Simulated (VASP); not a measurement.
Wanted: the native input for a VASP 6.6.1 run.

```yaml
Task: single point
Functional: PBE
Potentials_or_basis: VASP PAW PBE potentials, release 64 (Ag, Pb_d)
Cutoff: 520 eV
k_mesh: 4 × 4 × 4, shifted
Occupations: fermi-dirac, width 0.1 eV
Spin: no spin polarisation
Dipole_correction: no
Further_INCAR_settings: ALGO = Fast; EDIFF = 1e-06; NBANDS = 48
```

The structure of AgPb2 lies in POSCAR:

```
AgPb2
1.0
   -0.0010691300     -0.0007951700      5.8826318400
    3.6057008500     -3.6057572300      2.9411482800
    3.6060341500      3.6050213900     -2.9424587300
Ag Pb
2 4
Direct
    0.2507020000      0.9867130000      0.9926780000
    0.7675480000      0.0062270000      0.0102590000
    0.6560370000      0.5068750000      0.8065730000
    0.1509140000      0.1928430000      0.5115380000
    0.3474510000      0.4984710000      0.1855550000
    0.8612630000      0.7978380000      0.5132180000
```

The cell was built by a generator and needn't be a form met in nature.

These files were run (other wordings do the same):

INCAR

```
SYSTEM = AgPb2
ALGO = Fast
EDIFF = 1E-6
ENCUT = 520
GGA = PE
ISIF = 2
ISMEAR = -1
LASPH = .True.
LCHARG = .False.
LREAL = .False.
LWAVE = .False.
NBANDS = 48
NELM = 100
PREC = Accurate
SIGMA = 0.1
```

KPOINTS

```
Automatic mesh
0
Gamma
  4 4 4
  0 0.5 0.5
```

Potentials or basis: VASP PAW PBE potentials, release 64 (Ag, Pb_d).

The run is started by

```bash
$ cat potpaw_PBE.64/Ag/POTCAR potpaw_PBE.64/Pb_d/POTCAR > POTCAR
$ mpirun -np 1 vasp_std > vasp.out
```

It gave:

```yaml
Pressure: 3.6 GPa
Largest_force: 0.563 eV/Å
Band_gap_on_the_k_mesh: none (metal or under the smearing width)
```

Run time: 5.6 min on 1 thread of Intel(R) Xeon(R) Platinum 8259CL CPU @ 2.50GHz (Skylake/Cascade Lake), on a shared host, peak memory 0.43 GiB.
